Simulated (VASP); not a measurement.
These are PBE GGA, VASP's PBE PAW potentials (set 64) (plane waves; VASP) values and carry that method's errors.

VASP input:

POSCAR:
```
Ag
1
    0.0000000000     8.4447430524     8.4447430524
    8.4447430524     0.0000000000     8.4447430524
    8.4447430524     8.4447430524     0.0000000000
Ag
64
Direct
  0.0000000000   0.0000000000   0.0000000000
  0.0000000000   0.0000000000   0.2500000000
  0.0000000000   0.0000000000   0.5000000000
  0.0000000000   0.0000000000   0.7500000000
  0.0000000000   0.2500000000   0.0000000000
  0.0000000000   0.2500000000   0.2500000000
  0.0000000000   0.2500000000   0.5000000000
  0.0000000000   0.2500000000   0.7500000000
  0.0000000000   0.5000000000   0.0000000000
  0.0000000000   0.5000000000   0.2500000000
  0.0000000000   0.5000000000   0.5000000000
  0.0000000000   0.5000000000   0.7500000000
  0.0000000000   0.7500000000   0.0000000000
  0.0000000000   0.7500000000   0.2500000000
  0.0000000000   0.7500000000   0.5000000000
  0.0000000000   0.7500000000   0.7500000000
  0.2500000000   0.0000000000   0.0000000000
  0.2500000000   0.0000000000   0.2500000000
  0.2500000000   0.0000000000   0.5000000000
  0.2500000000   0.0000000000   0.7500000000
  0.2500000000   0.2500000000   0.0000000000
  0.2500000000   0.2500000000   0.2500000000
  0.2500000000   0.2500000000   0.5000000000
  0.2500000000   0.2500000000   0.7500000000
  0.2500000000   0.5000000000   0.0000000000
  0.2500000000   0.5000000000   0.2500000000
  0.2500000000   0.5000000000   0.5000000000
  0.2500000000   0.5000000000   0.7500000000
  0.2500000000   0.7500000000   0.0000000000
  0.2500000000   0.7500000000   0.2500000000
  0.2500000000   0.7500000000   0.5000000000
  0.2500000000   0.7500000000   0.7500000000
  0.5000000000   0.0000000000   0.0000000000
  0.5000000000   0.0000000000   0.2500000000
  0.5000000000   0.0000000000   0.5000000000
  0.5000000000   0.0000000000   0.7500000000
  0.5000000000   0.2500000000   0.0000000000
  0.5000000000   0.2500000000   0.2500000000
  0.5000000000   0.2500000000   0.5000000000
  0.5000000000   0.2500000000   0.7500000000
  0.5000000000   0.5000000000   0.0000000000
  0.5000000000   0.5000000000   0.2500000000
  0.5000000000   0.5000000000   0.5000000000
  0.5000000000   0.5000000000   0.7500000000
  0.5000000000   0.7500000000   0.0000000000
  0.5000000000   0.7500000000   0.2500000000
  0.5000000000   0.7500000000   0.5000000000
  0.5000000000   0.7500000000   0.7500000000
  0.7500000000   0.0000000000   0.0000000000
  0.7500000000   0.0000000000   0.2500000000
  0.7500000000   0.0000000000   0.5000000000
  0.7500000000   0.0000000000   0.7500000000
  0.7500000000   0.2500000000   0.0000000000
  0.7500000000   0.2500000000   0.2500000000
  0.7500000000   0.2500000000   0.5000000000
  0.7500000000   0.2500000000   0.7500000000
  0.7500000000   0.5000000000   0.0000000000
  0.7500000000   0.5000000000   0.2500000000
  0.7500000000   0.5000000000   0.5000000000
  0.7500000000   0.5000000000   0.7500000000
  0.7500000000   0.7500000000   0.0000000000
  0.7500000000   0.7500000000   0.2500000000
  0.7500000000   0.7500000000   0.5000000000
  0.7500000000   0.7500000000   0.7500000000
```

KPOINTS:
```
Automatic mesh
0
Gamma
3 3 3
0 0 0
```

### INCAR
```
# general
SYSTEM            =  Ag
PREC              =  Accurate
ENCUT             =  400
LREAL             =  .False.
LASPH             =  .True.

# electronic loop
EDIFF             =  1E-7
NELM              =  100
ALGO              =  Normal
LMAXMIX           =  4

# smearing
ISMEAR            =  1
SIGMA             =  0.1

# functional
GGA               =  PE

# ions
IBRION            =  6
NSW               =  1
ISIF              =  2
POTIM             =  0.015
NFREE             =  2

# output
LWAVE             =  .False.
LCHARG            =  .False.

# other
LPHON_DISPERSION  =  .True.
```

**QPOINTS**
```
k-points along high-symmetry lines
13
Line-mode
Cartesian
  0.000000   0.000000   0.000000 ! GAMMA
  0.000000   0.236834   0.000000 ! X

  0.000000   0.236834   0.000000 ! X
  0.059208   0.236834   0.059208 ! U

  0.177625   0.177625  -0.000000 ! K
  0.000000   0.000000   0.000000 ! GAMMA

  0.000000   0.000000   0.000000 ! GAMMA
  0.118417   0.118417   0.118417 ! L

  0.118417   0.118417   0.118417 ! L
  0.118417   0.236834  -0.000000 ! W

  0.118417   0.236834  -0.000000 ! W
  0.000000   0.236834   0.000000 ! X
```

POTCAR, in this order: Ag (PBE.64 set). Program: vasp_std.

Output of the run:

File OUTCAR:
```
 ion  position               nearest neighbor table
   1  0.000  0.000  0.000-   2 2.99   4 2.99   5 2.99   8 2.99  13 2.99  14 2.99  17 2.99  20 2.99
                            29 2.99  49 2.99  50 2.99  53 2.99
   2  0.000  0.000  0.250-   1 2.99   3 2.99   5 2.99   6 2.99  14 2.99  15 2.99  17 2.99  18 2.99
                            30 2.99  50 2.99  51 2.99  54 2.99
   3  0.000  0.000  0.500-   2 2.99   4 2.99   6 2.99   7 2.99  15 2.99  16 2.99  18 2.99  19 2.99
                            31 2.99  51 2.99  52 2.99  55 2.99
   4  0.000  0.000  0.750-   1 2.99   3 2.99   7 2.99   8 2.99  13 2.99  16 2.99  19 2.99  20 2.99
                            32 2.99  49 2.99  52 2.99  56 2.99
   5  0.000  0.250  0.000-   1 2.99   2 2.99   6 2.99   8 2.99   9 2.99  12 2.99  17 2.99  21 2.99
                            24 2.99  53 2.99  54 2.99  57 2.99
   6  0.000  0.250  0.250-   2 2.99   3 2.99   5 2.99   7 2.99   9 2.99  10 2.99  18 2.99  21 2.99
                            22 2.99  54 2.99  55 2.99  58 2.99
   7  0.000  0.250  0.500-   3 2.99   4 2.99   6 2.99   8 2.99  10 2.99  11 2.99  19 2.99  22 2.99
                            23 2.99  55 2.99  56 2.99  59 2.99
   8  0.000  0.250  0.750-   1 2.99   4 2.99   5 2.99   7 2.99  11 2.99  12 2.99  20 2.99  23 2.99
                            24 2.99  53 2.99  56 2.99  60 2.99
   9  0.000  0.500  0.000-   5 2.99   6 2.99  10 2.99  12 2.99  13 2.99  16 2.99  21 2.99  25 2.99
                            28 2.99  57 2.99  58 2.99  61 2.99
  10  0.000  0.500  0.250-   6 2.99   7 2.99   9 2.99  11 2.99  13 2.99  14 2.99  22 2.99  25 2.99
                            26 2.99  58 2.99  59 2.99  62 2.99
  11  0.000  0.500  0.500-   7 2.99   8 2.99  10 2.99  12 2.99  14 2.99  15 2.99  23 2.99  26 2.99
                            27 2.99  59 2.99  60 2.99  63 2.99
  12  0.000  0.500  0.750-   5 2.99   8 2.99   9 2.99  11 2.99  15 2.99  16 2.99  24 2.99  27 2.99
                            28 2.99  57 2.99  60 2.99  64 2.99
  13  0.000  0.750  0.000-   1 2.99   4 2.99   9 2.99  10 2.99  14 2.99  16 2.99  25 2.99  29 2.99
                            32 2.99  49 2.99  61 2.99  62 2.99
  14  0.000  0.750  0.250-   1 2.99   2 2.99  10 2.99  11 2.99  13 2.99  15 2.99  26 2.99  29 2.99
                            30 2.99  50 2.99  62 2.99  63 2.99
  15  0.000  0.750  0.500-   2 2.99   3 2.99  11 2.99  12 2.99  14 2.99  16 2.99  27 2.99  30 2.99
                            31 2.99  51 2.99  63 2.99  64 2.99
  16  0.000  0.750  0.750-   3 2.99   4 2.99   9 2.99  12 2.99  13 2.99  15 2.99  28 2.99  31 2.99
                            32 2.99  52 2.99  61 2.99  64 2.99
  17  0.250  0.000  0.000-   1 2.99   2 2.99   5 2.99  18 2.99  20 2.99  21 2.99  24 2.99  29 2.99
                            30 2.99  33 2.99  36 2.99  45 2.99
  18  0.250  0.000  0.250-   2 2.99   3 2.99   6 2.99  17 2.99  19 2.99  21 2.99  22 2.99  30 2.99
                            31 2.99  33 2.99  34 2.99  46 2.99
  19  0.250  0.000  0.500-   3 2.99   4 2.99   7 2.99  18 2.99  20 2.99  22 2.99  23 2.99  31 2.99
                            32 2.99  34 2.99  35 2.99  47 2.99
  20  0.250  0.000  0.750-   1 2.99   4 2.99   8 2.99  17 2.99  19 2.99  23 2.99  24 2.99  29 2.99
                            32 2.99  35 2.99  36 2.99  48 2.99
  21  0.250  0.250  0.000-   5 2.99   6 2.99   9 2.99  17 2.99  18 2.99  22 2.99  24 2.99  25 2.99
                            28 2.99  33 2.99  37 2.99  40 2.99
  22  0.250  0.250  0.250-   6 2.99   7 2.99  10 2.99  18 2.99  19 2.99  21 2.99  23 2.99  25 2.99
                            26 2.99  34 2.99  37 2.99  38 2.99
  23  0.250  0.250  0.500-   7 2.99   8 2.99  11 2.99  19 2.99  20 2.99  22 2.99  24 2.99  26 2.99
                            27 2.99  35 2.99  38 2.99  39 2.99
  24  0.250  0.250  0.750-   5 2.99   8 2.99  12 2.99  17 2.99  20 2.99  21 2.99  23 2.99  27 2.99
                            28 2.99  36 2.99  39 2.99  40 2.99
  25  0.250  0.500  0.000-   9 2.99  10 2.99  13 2.99  21 2.99  22 2.99  26 2.99  28 2.99  29 2.99
                            32 2.99  37 2.99  41 2.99  44 2.99
  26  0.250  0.500  0.250-  10 2.99  11 2.99  14 2.99  22 2.99  23 2.99  25 2.99  27 2.99  29 2.99
                            30 2.99  38 2.99  41 2.99  42 2.99
  27  0.250  0.500  0.500-  11 2.99  12 2.99  15 2.99  23 2.99  24 2.99  26 2.99  28 2.99  30 2.99
                            31 2.99  39 2.99  42 2.99  43 2.99
  28  0.250  0.500  0.750-   9 2.99  12 2.99  16 2.99  21 2.99  24 2.99  25 2.99  27 2.99  31 2.99
                            32 2.99  40 2.99  43 2.99  44 2.99
  29  0.250  0.750  0.000-   1 2.99  13 2.99  14 2.99  17 2.99  20 2.99  25 2.99  26 2.99  30 2.99
                            32 2.99  41 2.99  45 2.99  48 2.99
  30  0.250  0.750  0.250-   2 2.99  14 2.99  15 2.99  17 2.99  18 2.99  26 2.99  27 2.99  29 2.99
                            31 2.99  42 2.99  45 2.99  46 2.99
  31  0.250  0.750  0.500-   3 2.99  15 2.99  16 2.99  18 2.99  19 2.99  27 2.99  28 2.99  30 2.99
                            32 2.99  43 2.99  46 2.99  47 2.99
  32  0.250  0.750  0.750-   4 2.99  13 2.99  16 2.99  19 2.99  20 2.99  25 2.99  28 2.99  29 2.99
                            31 2.99  44 2.99  47 2.99  48 2.99
  33  0.500  0.000  0.000-  17 2.99  18 2.99  21 2.99  34 2.99  36 2.99  37 2.99  40 2.99  45 2.99
                            46 2.99  49 2.99  52 2.99  61 2.99
  34  0.500  0.000  0.250-  18 2.99  19 2.99  22 2.99  33 2.99  35 2.99  37 2.99  38 2.99  46 2.99
                            47 2.99  49 2.99  50 2.99  62 2.99
  35  0.500  0.000  0.500-  19 2.99  20 2.99  23 2.99  34 2.99  36 2.99  38 2.99  39 2.99  47 2.99
                            48 2.99  50 2.99  51 2.99  63 2.99
  36  0.500  0.000  0.750-  17 2.99  20 2.99  24 2.99  33 2.99  35 2.99  39 2.99  40 2.99  45 2.99
                            48 2.99  51 2.99  52 2.99  64 2.99
  37  0.500  0.250  0.000-  21 2.99  22 2.99  25 2.99  33 2.99  34 2.99  38 2.99  40 2.99  41 2.99
                            44 2.99  49 2.99  53 2.99  56 2.99
...
```

OSZICAR:
```
       N       E                     dE             d eps       ncg     rms          rms(c)
DAV:   1     0.442756802234E+04    0.44276E+04   -0.30807E+05  3384   0.134E+03
DAV:   2    -0.222801405249E+02   -0.44498E+04   -0.42293E+04  3440   0.338E+02
DAV:   3    -0.185239115861E+03   -0.16296E+03   -0.15873E+03  3584   0.661E+01
DAV:   4    -0.186992298891E+03   -0.17532E+01   -0.17472E+01  3568   0.679E+00
DAV:   5    -0.187005606378E+03   -0.13307E-01   -0.13304E-01  3576   0.591E-01    0.324E+01
DAV:   6    -0.173286500196E+03    0.13719E+02   -0.52421E+01  3488   0.152E+01    0.222E+01
DAV:   7    -0.173015637071E+03    0.27086E+00   -0.60624E-01  3504   0.111E+00    0.133E+01
DAV:   8    -0.172878524969E+03    0.13711E+00   -0.38776E-02  3528   0.397E-01    0.307E-01
DAV:   9    -0.172879084675E+03   -0.55971E-03   -0.12258E-03  3552   0.576E-02    0.124E-01
DAV:  10    -0.172879618114E+03   -0.53344E-03   -0.39748E-04  3488   0.434E-02    0.175E-02
DAV:  11    -0.172879620005E+03   -0.18910E-05   -0.12686E-05  3592   0.727E-03    0.462E-03
DAV:  12    -0.172879616430E+03    0.35746E-05   -0.40837E-07  2912   0.107E-03    0.307E-03
DAV:  13    -0.172879617098E+03   -0.66808E-06   -0.25798E-08  1920   0.299E-04    0.222E-04
DAV:  14    -0.172879617222E+03   -0.12359E-06   -0.30008E-09  1792   0.903E-05    0.111E-04
DAV:  15    -0.172879617218E+03    0.37689E-08   -0.59538E-10  1784   0.307E-05
   1 F= -.17287962E+03 E0= -.17287036E+03  d E =-.277696E-01
 Found     1 degrees of freedom:
       N       E                     dE             d eps       ncg     rms          rms(c)
DAV:   1    -0.172878505982E+03    0.11112E-02   -0.15546E+00  5100   0.173E+00    0.445E-02
DAV:   2    -0.172879277253E+03   -0.77127E-03   -0.78058E-03  5306   0.183E-01    0.349E-02
DAV:   3    -0.172879263662E+03    0.13591E-04   -0.66290E-05  5352   0.137E-02    0.274E-02
DAV:   4    -0.172879245435E+03    0.18227E-04   -0.66217E-05  5218   0.117E-02    0.474E-03
DAV:   5    -0.172879245536E+03   -0.10045E-06   -0.69152E-07  5296   0.270E-03    0.348E-03
DAV:   6    -0.172879245393E+03    0.14258E-06   -0.23093E-07  4114   0.877E-04    0.170E-03
DAV:   7    -0.172879245334E+03    0.59154E-07   -0.39046E-07  5194   0.856E-04
   2 F= -.17287925E+03 E0= -.17286999E+03  d E =-.277638E-01
       N       E                     dE             d eps       ncg     rms          rms(c)
DAV:   1    -0.172876634093E+03    0.26113E-02   -0.55382E+00  5082   0.307E+00    0.891E-02
DAV:   2    -0.172879362741E+03   -0.27286E-02   -0.27800E-02  5306   0.344E-01    0.685E-02
DAV:   3    -0.172879305183E+03    0.57558E-04   -0.24557E-04  5354   0.267E-02    0.508E-02
DAV:   4    -0.172879246990E+03    0.58193E-04   -0.24051E-04  5198   0.222E-02    0.935E-03
DAV:   5    -0.172879245972E+03    0.10188E-05   -0.31701E-06  5298   0.499E-03    0.598E-03
DAV:   6    -0.172879245417E+03    0.55491E-06   -0.13746E-06  5196   0.188E-03    0.224E-03
DAV:   7    -0.172879245336E+03    0.80632E-07   -0.61538E-07  5232   0.106E-03
   3 F= -.17287925E+03 E0= -.17286999E+03  d E =-.277638E-01
```

OUTCAR:
```
------------------------ aborting loop because EDIFF is reached ----------------------------------------
  FORCE on cell =-STRESS in cart. coord.  units (eV):
  Direction    XX          YY          ZZ          XY          YZ          ZX
  --------------------------------------------------------------------------------------
  Total      -33.2970826    -33.2975302    -33.2975302      0.0000000      0.0000000      0.0000000
  in kB      -44.2922202    -44.2928157    -44.2928157      0.0000000      0.0000000      0.0000000
  external PRESSURE =     -44.2926172 kB  Pullay stress =       0.0000000 kB
  volume of cell :     1204.45
      direct lattice vectors                 reciprocal lattice vectors
     0.000000000  8.444743052  8.444743052    -0.059208433  0.059208433  0.059208433
     8.444743052  0.000000000  8.444743052     0.059208433 -0.059208433  0.059208433
     8.444743052  8.444743052  0.000000000     0.059208433  0.059208433 -0.059208433
 POSITION                                       TOTAL-FORCE (eV/Angst)
 -----------------------------------------------------------------------------------
     -0.01500      0.00000      0.00000         0.049817     -0.000000      0.000000
      2.11119      2.11119      0.00000        -0.006136     -0.006735      0.000000
      4.22237      4.22237      0.00000         0.000409      0.000424      0.000000
      6.33356      6.33356      0.00000        -0.006473     -0.007185      0.000000
      2.11119      0.00000      2.11119        -0.006136     -0.000000     -0.006735
      4.22237      2.11119      2.11119        -0.000434     -0.000217     -0.000217
      6.33356      4.22237      2.11119        -0.000181     -0.000218     -0.000216
      8.44474      6.33356      2.11119         0.001133      0.000013     -0.000013
      4.22237      0.00000      4.22237         0.000409     -0.000000      0.000424
      6.33356      2.11119      4.22237        -0.000181     -0.000216     -0.000218
      8.44474      4.22237      4.22237         0.000459     -0.000000      0.000000
     10.55593      6.33356      4.22237        -0.000183     -0.000214     -0.000217
      6.33356      0.00000      6.33356        -0.006473     -0.000000     -0.007185
      8.44474      2.11119      6.33356         0.001133     -0.000013      0.000013
     10.55593      4.22237      6.33356        -0.000183     -0.000217     -0.000214
     12.66711      6.33356      6.33356        -0.000438     -0.000219     -0.000219
      0.00000      2.11119      2.11119         0.001133     -0.000013     -0.000013
      2.11119      4.22237      2.11119        -0.000183     -0.000217      0.000214
      4.22237      6.33356      2.11119        -0.000438     -0.000219      0.000219
      6.33356      8.44474      2.11119        -0.006473     -0.000000      0.007185
      2.11119      2.11119      4.22237        -0.000183      0.000214     -0.000217
      4.22237      4.22237      4.22237        -0.000626     -0.000000      0.000000
      6.33356      6.33356      4.22237        -0.000181      0.000216      0.000218
      8.44474      8.44474      4.22237         0.000392     -0.000000     -0.000002
      4.22237      2.11119      6.33356        -0.000438      0.000219     -0.000219
      6.33356      4.22237      6.33356        -0.000181      0.000218      0.000216
      8.44474      6.33356      6.33356         0.000094      0.000001      0.000001
     10.55593      8.44474      6.33356         0.000033     -0.000000     -0.000169
      6.33356      2.11119      8.44474        -0.006473      0.007185      0.000000
      8.44474      4.22237      8.44474         0.000392     -0.000002      0.000000
     10.55593      6.33356      8.44474         0.000033     -0.000169      0.000000
     12.66711      8.44474      8.44474        -0.000419     -0.000000      0.000000
      0.00000      4.22237      4.22237         0.000459     -0.000000      0.000000
      2.11119      6.33356      4.22237        -0.000183     -0.000214      0.000217
      4.22237      8.44474      4.22237         0.000409     -0.000000     -0.000424
      6.33356     10.55593      4.22237        -0.000181     -0.000216      0.000218
      2.11119      4.22237      6.33356        -0.000183      0.000217     -0.000214
      4.22237      6.33356      6.33356        -0.000434      0.000217      0.000217
      6.33356      8.44474      6.33356         0.000034     -0.000000      0.000168
      8.44474     10.55593      6.33356         0.000094     -0.000001      0.000001
      4.22237      4.22237      8.44474         0.000409     -0.000424      0.000000
      6.33356      6.33356      8.44474         0.000034      0.000168      0.000000
      8.44474      8.44474      8.44474        -0.000199     -0.000000      0.000000
     10.55593     10.55593      8.44474         0.000033      0.000169      0.000000
      6.33356      4.22237     10.55593        -0.000181      0.000218     -0.000216
      8.44474      6.33356     10.55593         0.000094      0.000001     -0.000001
     10.55593      8.44474     10.55593         0.000033     -0.000000      0.000169
     12.66711     10.55593     10.55593        -0.000438      0.000219      0.000219
      0.00000      6.33356      6.33356         0.001133      0.000013      0.000013
      2.11119      8.44474      6.33356        -0.006136     -0.000000      0.006735
      4.22237     10.55593      6.33356        -0.000434     -0.000217      0.000217
      6.33356     12.66711      6.33356        -0.000181     -0.000218      0.000216
      2.11119      6.33356      8.44474        -0.006136      0.006735      0.000000
      4.22237      8.44474      8.44474        -0.000418     -0.000000      0.000000
      6.33356     10.55593      8.44474         0.000034     -0.000168      0.000000
      8.44474     12.66711      8.44474         0.000392      0.000002      0.000000
      4.22237      6.33356     10.55593        -0.000434      0.000217     -0.000217
      6.33356      8.44474     10.55593         0.000034     -0.000000     -0.000168
      8.44474     10.55593     10.55593         0.000094     -0.000001     -0.000001
     10.55593     12.66711     10.55593        -0.000183      0.000217      0.000214
      6.33356      6.33356     12.66711        -0.000181      0.000216     -0.000218
      8.44474      8.44474     12.66711         0.000392     -0.000000      0.000002
     10.55593     10.55593     12.66711        -0.000183      0.000214      0.000217
     12.66711     12.66711     12.66711        -0.000626     -0.000000      0.000000
 -----------------------------------------------------------------------------------
    total drift:                                0.000632     -0.000000      0.000000
  FREE ENERGIE OF THE ION-ELECTRON SYSTEM (eV)
  ---------------------------------------------------
  free  energy   TOTEN  =      -172.8792453360 eV

  energy  without entropy=     -172.8514815594  energy(sigma->0) =     -172.86999074
```
(Selected blocks of OUTCAR.)

The cell is a 4×4×4 supercell of fcc Ag, deliberately stretched beyond its equilibrium volume for a series of phonons against volume, hence the negative pressure.
